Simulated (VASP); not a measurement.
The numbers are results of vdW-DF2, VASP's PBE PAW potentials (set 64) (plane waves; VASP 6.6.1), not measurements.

Input for VASP

**INCAR**
```
SYSTEM = PdIn
PREC = Accurate
ENCUT = 520
EDIFF = 1E-6
NELM = 100
ALGO = Normal
LREAL = .FALSE.
LASPH = .TRUE.
ISMEAR = 1
SIGMA = 0.1
GGA = ML
ZAB_VDW = -1.8867
LUSE_VDW = .TRUE.
AGGAC = 0.0
LMAXMIX = 4
LWAVE = .FALSE.
LCHARG = .FALSE.
IBRION = 2
ISIF = 3
NSW = 60
EDIFFG = -0.01
```

File POSCAR:
```
PdIn
1.0
  3.2500000000   0.0000000000   0.0000000000
  0.0000000000   3.2500000000   0.0000000000
  0.0000000000   0.0000000000   3.2500000000
In Pd
1 1
Direct
  0.5000000000   0.5000000000   0.5000000000
  0.0000000000   0.0000000000   0.0000000000
```

**KPOINTS**
```
Automatic mesh
0
Gamma
10 10 10
0 0 0
```

POTCAR, in this order: In_d Pd (PBE.64 set). Program: vasp_std.

Energy and stress use the plane-wave basis of the starting cell. Unless said otherwise, spin-orbit coupling is left out, though it shifts the bands of the heavy elements here.

### Question
Predict the energy per atom (σ→0), volume per atom, band gap (on the k-mesh).

### Answer

```json
{
 "energy per atom (σ→0)": "-0.745 eV/atom",
 "band gap (on the k-mesh)": "none (metal, semimetal or under 0.01 eV)",
 "volume_per_atom": "20.31 Å³/atom"
}
```

### OSZICAR
```
...
DAV:   5    -0.149488366116E+01    0.55172E-02   -0.88169E-03  1785   0.914E-01    0.200E+00
DAV:   6    -0.148975955127E+01    0.51241E-02   -0.12888E-02  1948   0.113E+00    0.257E-01
DAV:   7    -0.148973242149E+01    0.27130E-04   -0.73352E-04  1911   0.270E-01    0.767E-02
DAV:   8    -0.148977689051E+01   -0.44469E-04   -0.18135E-04  1848   0.131E-01    0.490E-02
DAV:   9    -0.148977882648E+01   -0.19360E-05   -0.38137E-06  2028   0.246E-02    0.164E-02
DAV:  10    -0.148978080020E+01   -0.19737E-05   -0.32617E-06  1841   0.196E-02    0.199E-03
DAV:  11    -0.148978047721E+01    0.32299E-06   -0.27859E-07   854   0.680E-03
   3 F= -.14897805E+01 E0= -.14899102E+01  d E =-.321917E+00
```

The compound is PdIn in the CsCl type structure. This run relaxes it. Symmetry was kept, so distortions that lower it aren't found. The electron count is odd and the run is not spin-polarised, which forces a metal.
